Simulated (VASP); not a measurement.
Consider the following.

```
CdTe
1.0
    0.00000     3.24571     3.19286
    3.31739     0.00000     3.19286
    3.31739     3.24571     0.00000
Cd Te
1 1
Direct
  0.00000   0.00000   0.00000
  0.23709   0.26291   0.26291
```

Method: PBE GGA, VASP's PBE PAW potentials (set 64) (plane waves; VASP). Numerical set-up: 400 eV cut-off, 6×6×6 Γ-centred mesh, Gaussian smearing of 0.050 eV, potentials Cd Te.

Q: Give the stress tensor in GPa (positive for a compressed cell).

A: 
```
 1.64   0.00   0.00
 0.00   2.13  -1.29
 0.00  -1.29   2.33
```
The pressure is its mean diagonal, 2.03 GPa.

The compound is CdTe in the zinc blende structure. The cell was not relaxed at this level, atoms are displaced from their ideal sites.
